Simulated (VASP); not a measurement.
All values below come from LDA (Ceperley-Alder, Perdew-Zunger), VASP's LDA PAW potentials (set 64) (plane waves; VASP 6.6.1).

The input files of a VASP run:

INCAR:
```
! general
SYSTEM = SiC
PREC   = Accurate
ENCUT  = 520
LREAL  = F
LASPH  = T

! electronic loop
EDIFF  = 1E-8
NELM   = 100
ALGO   = Normal

! smearing
ISMEAR = 0
SIGMA  = 0.05

! ions
IBRION = 1
NSW    = 30
ISIF   = 2
EDIFFG = -0.001

! output
LWAVE  = F
LCHARG = F
```

### KPOINTS
```
Regular mesh
0
gamma
9 9 9
0 0 0
```

**POSCAR**
```
SiC
1
   -0.0000000000     2.2082632464     2.2082632464
    2.2082632464     0.0000000000     2.2082632464
    2.2082632464     2.2082632464    -0.0000000000
Si C
1 1
Direct
  0.0000000000   0.0000000000   0.0000000000
  0.2500000000   0.2500000000   0.2500000000
```

POTCAR, in this order: Si C (LDA.64 set). Program: vasp_std.

What will the output report for the number of irreducible k-points (NKPTS), largest plane-wave count, number of space-group operations, FFT grid (NGX, NGY, NGZ)?

```json
{
 "number of irreducible k-points (NKPTS)": "35",
 "largest_plane_wave_count": "589",
 "number_of_space_group_operations": "24",
 "FFT grid (NGX, NGY, NGZ)": "24 × 24 × 24"
}
```

The compound is SiC in the zinc blende structure. This cell is one point of a volume scan, at 1.06 of the reference volume.
